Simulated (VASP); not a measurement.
# TiAs (P4/mmm) in VASP: single point with PBE-based screened hybrid with 25 % exact exchange

Aim: the single point of TiAs with PBE-based screened hybrid with 25 % exact exchange.

Program: VASP 6.6.1. These are calculated values, not measurements. Logs are shortened: lines on timing, memory, paths and dates and some standing lists are left out, and cuts for length are marked.

## 1. The cell of the first run

It takes space group P4/mmm (No. 123, tetragonal). Conventional cell: a = 3.576 Å, b = 3.576 Å, c = 2.977 Å, α = 90.00°, β = 90.00°, γ = 90.00°. Within 3.3 Å of Ti (site symmetry 4/mmm) lie 4 As at 2.53 Å and 2 Ti at 2.98 Å. As (site symmetry 4/mmm) has 4 Ti at 2.53 Å and 2 As at 2.98 Å within 3.3 Å.

## 2. Single point, PBE-based screened hybrid with 25 % exact exchange

File POSCAR:

```
TiAs
1.0
    3.5762601847      0.0000000000      0.0000000000
    0.0000000000      3.5762601847      0.0000000000
    0.0000000000      0.0000000000      2.9773542255
Ti As
1 1
Direct
    0.0000000000      0.0000000000      0.0000000000
    0.5000000000      0.5000000000      0.0000000000
```

File INCAR.step1:

```
  PREC = Accurate
  ENCUT = 520
  EDIFF = 1E-5
  ISMEAR = -1
  SIGMA = 0.05
  LREAL = F
  LASPH = T
  NELM = 80
  ALGO = Normal
  ISIF = 2
  LWAVE = T
  LCHARG = F
  NBANDS = 16
  GGA = PE
```

File INCAR.step2:

```
  PREC = Accurate
  ENCUT = 520
  EDIFF = 1E-6
  ISMEAR = -1
  SIGMA = 0.05
  LREAL = F
  LASPH = T
  NELM = 80
  ALGO = Normal
  ISIF = 2
  LWAVE = F
  LCHARG = F
  GGA = PE
  LHFCALC = T
  AEXX = 0.25
  HFSCREEN = 0.3
  PRECFOCK = Normal
  NBANDS = 16
  ISTART = 1
```

File KPOINTS:

```
Automatic mesh
0
Gamma
  4 4 5
```

Potentials or basis: VASP PAW PBE potentials, release 64 (Ti_sv, As).

Started as:

```bash
$ cat potpaw_PBE.64/Ti_sv/POTCAR potpaw_PBE.64/As/POTCAR > POTCAR
$ cp INCAR.step1 INCAR
$ mpirun -np 1 vasp_std > vasp.out
$ cp INCAR.step2 INCAR
$ mpirun -np 1 vasp_std > vasp.out
```

OUTCAR:

```text
PREC = Accurate
   ENCUT = 520
   EDIFF = 1E-6
   ISMEAR = -1
   LREAL = F
   LASPH = T
   NELM = 80
   ISIF = 2
   GGA = PE
   LHFCALC = T
   AEXX = 0.25
   HFSCREEN = 0.3
   PRECFOCK = Normal
   ISTART = 1

 ion  position               nearest neighbor table
   1  0.000  0.000  0.000-   2 2.53   2 2.53   2 2.53   2 2.53
   2  0.500  0.500  0.000-   1 2.53   1 2.53   1 2.53   1 2.53

  LATTYP: Found a simple tetragonal cell.
 ALAT       =     3.5762601847
 C/A-ratio  =     0.8325328896

  Lattice vectors:

 A1 = (   3.5762601847,   0.0000000000,   0.0000000000)
 A2 = (   0.0000000000,   3.5762601847,   0.0000000000)
 A3 = (   0.0000000000,   0.0000000000,   2.9773542255)

Analysis of symmetry for initial positions (statically):
=====================================================================
 Subroutine PRICEL returns:
 Original cell was already a primitive cell.

 Routine SETGRP: Setting up the symmetry group for a
 simple tetragonal supercell.

 Subroutine GETGRP returns: Found 16 space group operations
 (whereof 16 operations were pure point group operations)
 out of a pool of 16 trial point group operations.

The static configuration has the point symmetry D_4h.

Analysis of symmetry for dynamics (positions and initial velocities):
=====================================================================
 Subroutine PRICEL returns:
 Original cell was already a primitive cell.

 Routine SETGRP: Setting up the symmetry group for a
 simple tetragonal supercell.

 Subroutine GETGRP returns: Found 16 space group operations
 (whereof 16 operations were pure point group operations)
 out of a pool of 16 trial point group operations.

The dynamic configuration has the point symmetry D_4h.

 Subroutine INISYM returns: Found 16 space group operations
 (whereof 16 operations are pure point group operations),
 and found     1 'primitive' translations

----------------------------------------------------------------------------------------

                                     Primitive cell

  volume of cell :      38.0793

  direct lattice vectors                    reciprocal lattice vectors
     3.576260185  0.000000000  0.000000000     0.279621713  0.000000000  0.000000000
     0.000000000  3.576260185  0.000000000     0.000000000  0.279621713  0.000000000
     0.000000000  0.000000000  2.977354226     0.000000000  0.000000000  0.335868669

  length of vectors
     3.576260185  3.576260185  2.977354226     0.279621713  0.279621713  0.335868669

  position of ions in fractional coordinates (direct lattice)
     0.000000000  0.000000000  0.000000000
     0.500000000  0.500000000  0.000000000

  ion indices of the primitive-cell ions
   primitive index   ion index
                 1           1
                 2           2

----------------------------------------------------------------------------------------

 KPOINTS: Automatic mesh

Automatic generation of k-mesh.
 Grid dimensions read from file:
 generate k-points for:    4    4    5

 Generating k-lattice:

  Cartesian coordinates                     Fractional coordinates (reciprocal lattice)
     0.069905428  0.000000000  0.000000000     0.250000000  0.000000000  0.000000000
     0.000000000  0.069905428  0.000000000     0.000000000  0.250000000  0.000000000
     0.000000000  0.000000000  0.067173734     0.000000000  0.000000000  0.200000000

  Length of vectors
     0.069905428  0.069905428  0.067173734

  Shift w.r.t. Gamma in fractional coordinates (k-lattice)
     0.000000000  0.000000000  0.000000000

 Subroutine IBZKPT returns following result:
 ===========================================

 Found     18 irreducible k-points:

 Following reciprocal coordinates:
            Coordinates               Weight
  0.000000  0.000000  0.000000      1.000000
  0.250000  0.000000  0.000000      4.000000
  0.500000  0.000000  0.000000      2.000000
  0.250000  0.250000  0.000000      4.000000
  0.500000  0.250000  0.000000      4.000000
  0.500000  0.500000  0.000000      1.000000
[... 10 lines left out ...]
  0.500000  0.250000  0.400000      8.000000
  0.500000  0.500000  0.400000      2.000000
   k-points           NKPTS =     18   k-points in BZ     NKDIM =     80   number of bands    NBANDS=     16
   number of dos      NEDOS =    301   number of ions     NIONS =      2
   total plane-waves  NPLWV =  18816
   dimension x,y,z NGX =    28 NGY =   28 NGZ =   24
   dimension x,y,z NGXF=    56 NGYF=   56 NGZF=   48
   ions per type =               1   1
   NGX,Y,Z   is equivalent  to a cutoff of  13.02, 13.02, 13.40 a.u.
   NGXF,Y,Z  is equivalent  to a cutoff of  26.03, 26.03, 26.80 a.u.
 SYSTEM =  unknown system
   PREC   = accura    normal or accurate (medium, high low for compatibility)
   ISTART =      1    job   : 0-new  1-cont  2-samecut
   ICHARG =      0    charge: 1-file 2-atom 10-const
   ISPIN  =      1    spin polarized calculation?
   LNONCOLLINEAR =      F non collinear calculations
   LSORBIT =      F    spin-orbit coupling
   LASPH  =      T    aspherical Exc in radial PAW
   ENCUT  =  520.0 eV  38.22 Ry    6.18 a.u.   6.65  6.65  5.54*2*pi/ulx,y,z
   NELM   =     80;   NELMIN=  2; NELMDL=  0     # of ELM steps
   EDIFF  = 0.1E-05   stopping-criterion for ELM
   LREAL  =      F    real-space projection
   EDIFFG = 0.1E-04   stopping-criterion for IOM
   NSW    =      0    number of steps for IOM
   IBRION =     -1    ionic relax: 0-MD 1-quasi-New 2-CG
   NFREE  =      0    steps in history (QN), initial steepest desc. (CG)
   ISIF   =      2    stress and relaxation
   ISYM   =      3    0-nonsym 1-usesym 2-fastsym
   POTIM  = 0.5000    time-step for ionic-motion
   TEBEG  =    0.0;   TEEND  =   0.0 temperature during run
   PSTRESS=    0.0 pullay stress
   NELECT =      17.0000    total number of electrons
   NUPDOWN=      -1.0000    fix difference up-down
   EMIN   =  10.00;   EMAX   =-10.00  energy-range for DOS
   EFERMI =   0.00;   METHOD = LEGACY
   ISMEAR =    -1;   SIGMA  =   0.05  broadening in eV -4-tet -1-fermi 0-gaus
   EFERMI_NEDOS =   21; number of points for ismear=-14 and -15
   IALGO  =     38    algorithm
   IMIX   =      1    mixing-type and parameters
     AMIX     =   0.40;   BMIX     =  1.00
     AMIX_MAG =   1.60;   BMIX_MAG =  1.00
  volume/ion in A,a.u.               =      19.04       128.49
  Fermi-wavevector in a.u.,A,eV,Ry     =   1.251204  2.364433 21.300087  1.565512
  Thomas-Fermi vector in A             =   2.385163
   LORBIT       =      0    0 simple, 1 ext, 2 COOP (PROOUT), +10 PAW based schemes
   GGA     = PE    functional components
   LHFCALC =     T    Hartree Fock is set to
   PRECFOCK=normal    Normal, Fast or Accurate (Low or Medium for compatibility)
   ENCUT4O =  -1.0   cutoff for four orbital integrals eV
   NKREDX  =     1    reduce k-point grid by
   NKREDY  =     1    reduce k-point grid by
   NKREDZ  =     1    reduce k-point grid by
   AEXX    =    0.2500 exact exchange contribution
   HFSCREEN=    0.3000 screening length (either q_TF or 0.3 A-1)
   HFSCREENC=   0.3000 screening length for correlation (either q_TF or 0.3 A-1)
   ENCUTFOCK=  -1.0 apply spherical cutoff to Coloumb kernel
   IVDW    =     0    specifies the selected vdW correction
   LEPSILON=     F    determine dielectric tensor
   LRPA    =     F    only Hartree local field effects (RPA)
 non-spin polarized calculation
  energy-cutoff  :      520.00
  volume of cell :       38.08
 maximum number of plane-waves:      1039
 NGX is ok and might be reduce to    28
  NGX = 20; NGY = 20; NGZ = 18

 number of electron      17.0000004 magnetization

 Free energy of the ion-electron system (eV)
  ---------------------------------------------------
  ext. energy  EPLUGINS =         0.00000000
  ---------------------------------------------------
  free energy    TOTEN  =       -15.11133102 eV

  energy without entropy =      -15.09865540  energy(sigma->0) =      -15.10499321

 E-fermi :   7.0706     XC(G=0):  -9.0329

 val. band max:        7.0185924728   @ k =   0.0000   0.0000   0.4000
 cond. band min:       7.0806775336   @ k =   0.2500   0.2500   0.2000
 fundamental gap:      0.0620850608
 Fermi energy:         7.0705619963

 k-point     1 :       0.0000    0.0000    0.0000
  band No.  band energies     occupation
      1     -55.0277      2.00000
      2     -29.7438      2.00000
      3     -29.7438      2.00000
      4     -29.3405      2.00000
      5      -7.3416      2.00000
      6       5.0377      2.00000
[... 8 lines left out ...]
     15      16.5232      0.00000
     16      17.0595      0.00000

 k-point     2 :       0.2500    0.0000    0.0000
  band No.  band energies     occupation
      1     -55.0257      2.00000
      2     -29.7820      2.00000
      3     -29.7362      2.00000
      4     -29.3387      2.00000
      5      -6.7487      2.00000
      6       2.0420      2.00000
[... 8 lines left out ...]
     15      16.4342      0.00000
     16      16.9226      0.00000

 k-point     3 :       0.5000    0.0000    0.0000
  band No.  band energies     occupation
      1     -55.0236      2.00000
      2     -29.8199      2.00000
      3     -29.7287      2.00000
      4     -29.3370      2.00000
      5      -5.9428      2.00000
      6      -0.0355      2.00000
[... 8 lines left out ...]
     15      14.9222      0.00000
     16      16.4100      0.00000

 k-point     4 :       0.2500    0.2500    0.0000
  band No.  band energies     occupation
      1     -55.0233      2.00000
      2     -29.7767      2.00000
      3     -29.7745      2.00000
      4     -29.3372      2.00000
      5      -6.3395      2.00000
      6       1.8182      2.00000
[... 8 lines left out ...]
     15      16.4387      0.00000
     16      16.7647      0.00000

 k-point     5 :       0.5000    0.2500    0.0000
  band No.  band energies     occupation
      1     -55.0208      2.00000
      2     -29.8147      2.00000
      3     -29.7691      2.00000
      4     -29.3357      2.00000
      5      -5.8465      2.00000
      6       0.7769      2.00000
[... 8 lines left out ...]
     15      16.1784      0.00000
     16      17.9694      0.00000

 k-point     6 :       0.5000    0.5000    0.0000
  band No.  band energies     occupation
      1     -55.0181      2.00000
      2     -29.8093      2.00000
      3     -29.8093      2.00000
      4     -29.3343      2.00000
      5      -5.7422      2.00000
      6       1.9061      2.00000
[... 8 lines left out ...]
     15      18.8346      0.00000
     16      18.8978      0.00000
[... 153 lines left out ...]
 k-point    15 :       0.5000    0.0000    0.4000
  band No.  band energies     occupation
      1     -54.9939      2.00000
      2     -29.7861      2.00000
      3     -29.7011      2.00000
      4     -29.6267      2.00000
      5      -4.0022      2.00000
      6       1.7298      2.00000
[... 8 lines left out ...]
     15      14.8592      0.00000
     16      17.2190      0.00000

 k-point    16 :       0.2500    0.2500    0.4000
  band No.  band energies     occupation
      1     -54.9936      2.00000
      2     -29.7458      2.00000
      3     -29.7438      2.00000
      4     -29.6263      2.00000
      5      -4.4337      2.00000
      6       2.2029      2.00000
[... 8 lines left out ...]
     15      15.4688      0.00000
     16      17.1557      0.00000

 k-point    17 :       0.5000    0.2500    0.4000
  band No.  band energies     occupation
      1     -54.9914      2.00000
      2     -29.7811      2.00000
      3     -29.7388      2.00000
      4     -29.6219      2.00000
      5      -3.9956      2.00000
      6       2.5747      2.00000
[... 8 lines left out ...]
     15      15.2497      0.00000
     16      15.7344      0.00000

 k-point    18 :       0.5000    0.5000    0.4000
  band No.  band energies     occupation
      1     -54.9888      2.00000
      2     -29.7761      2.00000
      3     -29.7761      2.00000
      4     -29.6174      2.00000
      5      -3.9912      2.00000
      6       3.6937      2.00000
[... 8 lines left out ...]
     15      15.2644      0.00000
     16      15.2644      0.00000

------------------------ aborting loop because EDIFF is reached ----------------------------------------

  FORCE on cell =-STRESS in cart. coord.  units (eV):
  Direction    XX          YY          ZZ          XY          YZ          ZX
  --------------------------------------------------------------------------------------
  -------------------------------------------------------------------------------------
  Total       -0.0968142     -0.0968142     -0.0369827      0.0000000      0.0000000      0.0000000
  in kB       -4.0734356     -4.0734356     -1.5560371      0.0000000      0.0000000      0.0000000
  external PRESSURE =      -3.2343028 kB  Pullay stress =       0.0000000 kB

 VOLUME and BASIS-vectors are now :
 -----------------------------------------------------------------------------
  energy-cutoff  :      520.00
  volume of cell :       38.08
      direct lattice vectors                 reciprocal lattice vectors
     3.576260185  0.000000000  0.000000000     0.279621713  0.000000000  0.000000000
     0.000000000  3.576260185  0.000000000     0.000000000  0.279621713  0.000000000
     0.000000000  0.000000000  2.977354226     0.000000000  0.000000000  0.335868669

 POSITION                                       TOTAL-FORCE (eV/Angst)
 -----------------------------------------------------------------------------------
      0.00000      0.00000      0.00000         0.000000      0.000000      0.000000
      1.78813      1.78813      0.00000         0.000000      0.000000      0.000000
 -----------------------------------------------------------------------------------
    total drift:                               -0.000000      0.000000      0.000000

  FREE ENERGIE OF THE ION-ELECTRON SYSTEM (eV)
  ---------------------------------------------------
  free  energy   TOTEN  =       -15.1113310169 eV

  energy  without entropy=      -15.0986553990  energy(sigma->0) =      -15.10499321
```

Wall time 14 min (1 thread of Intel Xeon Platinum 8259CL at 2.50GHz (Skylake/Cascade Lake), shared host); peak memory 0.26 GiB.

What came out:

- Free energy: -15.1113 eV
- Pressure: -0.3 GPa
- Band gap on the k mesh: zero (an odd number of electrons rules out a gap without spin polarisation)

Stress tensor (GPa, compression positive):
```
-0.41  0.00  0.00
 0.00 -0.41  0.00
 0.00  0.00 -0.16
```

Caveat: the k points lie up to 0.44 Å⁻¹ apart, too coarse for converged energies and pressures of a metal; the PAW data sets were made with another functional, which shifts forces and pressure a little.

The gap in the log of VASP goes by the Fermi energy; the results here count the filled bands.